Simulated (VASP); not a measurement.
Data:

```yaml
crystal:
  lattice:
    - [0.00000, 3.51958, 3.51958]
    - [3.51958, 0.00000, 3.51958]
    - [3.51958, 3.51958, 0.00000]
  atoms:
    - { symbol: Sr, position: [0.00000, 0.00000, 0.00000] }
    - { symbol: Cl, position: [0.25000, 0.25000, 0.25000] }
    - { symbol: Cl, position: [0.75000, 0.75000, 0.75000] }
```

These are PBE GGA, VASP's PBE PAW potentials (set 64) (plane waves; VASP) values and carry that method's errors. Run with 480 eV cut-off, 6×6×6 Γ-centred mesh, Gaussian smearing of 0.050 eV, potentials Sr_sv Cl.

Stress in GPa, positive for a compressed cell; the cube axes lie along x, y and z, and the ions stay on their sites.

```
strain                                      σxx    σyy    σzz
----------------------------------------  -----  -----  -----
none                                       0.07   0.07   0.07
εxx = -1.5 %, εyy = -1.5 %, εzz = -1.5 %   1.79   1.79   1.79
εxx = +1.0 %                              -0.58  -0.10  -0.10
εxx = +1.0 %, εyy = +1.0 %, εzz = +1.0 %  -0.89  -0.89  -0.89
εyy = +2.0 %, εzz = +2.0 %                -0.55  -1.48  -1.48
εxx = +1.5 %, εyy = +1.5 %, εzz = +1.5 %  -1.31  -1.31  -1.31
```

Q: Fit C11 and C12 to these rows, and predict the stress for εyy = -4.0 %.

A: Least squares on Δσ_i = −C11 ε_i − C12 (ε_j + ε_k) over all components shown gives C11 = 64 GPa and C12 = 18 GPa, and so σxx, σyy, σzz = 0.78, 2.65, 0.78 GPa. The run gave 0.89, 3.08, 0.89 GPa; the difference holds the non-linear terms and numerical noise.

Left out are shears, moved atoms, failed runs and, from the fit, strains over 2.5 %.

The compound is SrCl2 in the fluorite structure.
